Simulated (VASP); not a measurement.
Data:

```yaml
crystal:
  lattice:
    - [4.44805, 0.00000, 0.00000]
    - [0.00000, 4.52924, 0.00000]
    - [0.00000, 0.00000, 2.98596]
  atoms:
    - { symbol: Cr, position: [0.50000, 0.50000, 0.50000] }
    - { symbol: Cr, position: [0.00000, 0.00000, 0.00000] }
    - { symbol: O, position: [0.79297, 0.18982, 0.50000] }
    - { symbol: O, position: [0.20703, 0.81018, 0.50000] }
    - { symbol: O, position: [0.29297, 0.31018, 0.00000] }
    - { symbol: O, position: [0.70703, 0.68982, 0.00000] }
```

Calculation: PBEsol GGA, VASP's PBE PAW potentials (set 64) (plane waves; VASP 6.6.1). Run with 400 eV cut-off, 4×4×5 Γ-centred mesh, Gaussian smearing of 0.27 eV, potentials Cr_pv O.

At this cut-off the stress carries a Pulay error, which pulls relaxed volumes low. The run has a spin-polarised start. Other spin orders were not tried in this run.

What does the run give for the cell moment, energy per atom (σ→0), pressure, largest force, band gap (on the k-mesh) with the smallest direct gap where there is one?

The band gap (on the k-mesh) comes out as none (metal, semimetal or under 0.01 eV) and the cell moment is 4.00 μB. The energy per atom (σ→0) comes out as -8.804 eV/atom, the pressure is -248.2 kbar and the largest force comes out as 0.00711 Ha/bohr.

Give the moment on each site (PAW-sphere projection).

```tsv
site	moment (μB)
Cr1	2.13
Cr2	2.13
O3	-0.10
O4	-0.10
O5	-0.10
O6	-0.10
```

Total energies compare only between runs with the same potentials, cut-off and functional.

The structure comes from a computed database's CrO2 entry (Pnnm); how it stands against other phases isn't given here. The cell was not relaxed at this level. The k-mesh is coarse (spacing up to 0.42 per Å, 2π included), so the numbers may not be converged in it.
